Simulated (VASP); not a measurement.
VASP input:

### POSCAR
```
VN
1
    0.0000000000     2.0379495295     2.0583290248
    2.0583290248     0.0000000000     2.0583290248
    2.0583290248     2.0379495295     0.0000000000
V N
1 1
Direct
  0.0000000000   0.0000000000   0.0000000000
  0.5000000000   0.5000000000   0.5000000000
```

**INCAR**
```
IBRION=2
SIGMA=0.1
LWAVE=.False.
LMAXMIX=4
LREAL=.False.
ENCUT=600   ! plane-wave cut-off (eV)
LCHARG=.False.
ISIF=2   ! forces and stress, cell fixed
PREC=Accurate
SYSTEM=VN
EDIFFG=-0.01   ! ionic stop
NSW=30   ! most ionic steps
ALGO=Normal   ! blocked Davidson
GGA=PS
LASPH=.True.   ! aspherical one-centre terms
EDIFF=1E-7
NELM=100
ISMEAR=1   ! Methfessel-Paxton
```

KPOINTS:
```
Automatic mesh
0
Gamma
14 14 14
0 0 0
```

POTCAR, in this order: V_sv N (PBE.64 set). Program: vasp_std.

**Question.** Translate this PBEsol calculation to Quantum ESPRESSO's pw.x.

**Answer.** One equivalent input (not run):
```
&CONTROL
  calculation = 'relax'
  pseudo_dir = './pseudo'
  outdir = './out'
  tprnfor = .true.
  tstress = .true.
  nstep = 30
  forc_conv_thr = 0.00039
/
&SYSTEM
  ibrav = 0
  nat = 2
  ntyp = 2
  ecutwfc = 84
  occupations = 'smearing'
  smearing = 'methfessel-paxton'
  degauss = 0.00735
  input_dft = 'pbesol'
/
&ELECTRONS
  conv_thr = 7.3e-09
  electron_maxstep = 100
/
&IONS
/
ATOMIC_SPECIES
  V 50.941 V.upf
  N 14.007 N.upf
CELL_PARAMETERS angstrom
     0.0000000    2.0379495    2.0583290
     2.0583290    0.0000000    2.0583290
     2.0583290    2.0379495    0.0000000
ATOMIC_POSITIONS crystal
  V    0.0000000  0.0000000  0.0000000
  N    0.5000000  0.5000000  0.5000000
K_POINTS automatic
  14 14 14 0 0 0
```
What does not carry over: the potentials are each code's own (VASP's PAW set, PseudoDojo norm-conserving files in pw.x), so ENCUT and ecutwfc are chosen apart and not converted; conv_thr bounds pw.x's estimated SCF error, while EDIFF bounds the energy change between steps; forc_conv_thr acts on force components and is met together with etot_conv_thr.

The compound is VN in the rock salt structure, which distorts at low temperature. This cell was strained or had an atom moved on purpose.
